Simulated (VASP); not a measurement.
OSZICAR of a VASP run on Mg$_{54}$Si$_{27}$:

### OSZICAR
```
       N       E                     dE             d eps       ncg     rms          rms(c)
DAV:   1     0.751027778187E+03    0.75103E+03   -0.69467E+04   300   0.959E+02
DAV:   2    -0.133357091346E+03   -0.88438E+03   -0.80425E+03   416   0.157E+02
DAV:   3    -0.242033690884E+03   -0.10868E+03   -0.10257E+03   368   0.477E+01
DAV:   4    -0.245934064012E+03   -0.39004E+01   -0.38807E+01   336   0.936E+00
DAV:   5    -0.246025974547E+03   -0.91911E-01   -0.91858E-01   378   0.168E+00    0.195E+01
RMM:   6    -0.229101789853E+03    0.16924E+02   -0.32453E+01   300   0.698E+00    0.107E+01
RMM:   7    -0.226932979956E+03    0.21688E+01   -0.26811E+01   300   0.647E+00    0.481E+00
RMM:   8    -0.227022088606E+03   -0.89109E-01   -0.32090E+00   300   0.276E+00    0.175E+00
RMM:   9    -0.226924848339E+03    0.97240E-01   -0.77305E-01   300   0.133E+00    0.754E-01
RMM:  10    -0.226974332716E+03   -0.49484E-01   -0.25449E-01   300   0.721E-01    0.107E+00
RMM:  11    -0.226925757714E+03    0.48575E-01   -0.13529E-01   300   0.503E-01    0.171E-01
RMM:  12    -0.226925429345E+03    0.32837E-03   -0.22469E-02   300   0.235E-01    0.127E-01
RMM:  13    -0.226925666895E+03   -0.23755E-03   -0.20938E-03   300   0.866E-02    0.162E-01
RMM:  14    -0.226925749459E+03   -0.82564E-04   -0.68417E-04   315   0.414E-02    0.196E-01
RMM:  15    -0.226925655608E+03    0.93851E-04   -0.13672E-04   298   0.192E-02    0.101E-01
RMM:  16    -0.226925626963E+03    0.28645E-04   -0.28348E-04   299   0.219E-02    0.282E-02
RMM:  17    -0.226925622759E+03    0.42041E-05   -0.24660E-05   197   0.871E-03
   1 F= -.22692562E+03 E0= -.22692562E+03  d E =-.226926E+03
```

### Question
Which electronic solver shows in the log?

### Answer
It is blocked Davidson (ALGO = Normal, or the opening steps of other solvers) and then RMM-DIIS (ALGO = Fast or VeryFast). The INCAR had ALGO = Fast.

### Question
Can the final energy be trusted as converged?

### Answer
The run converged. It stopped with EDIFF = 1E-5, NELM = 100, NSW = 20 and EDIFFG = -0.03 after 1 ionic step (PBE GGA, plane waves, VASP's PBE PAW potentials (set 64)). The supercell is sampled at Γ alone, which is coarse: total energies, pressure and levels can be off, energies of defects by several tenths of an eV.

The cell is a defect-free supercell of antifluorite Mg$_2$Si, the compound's ordinary phase.
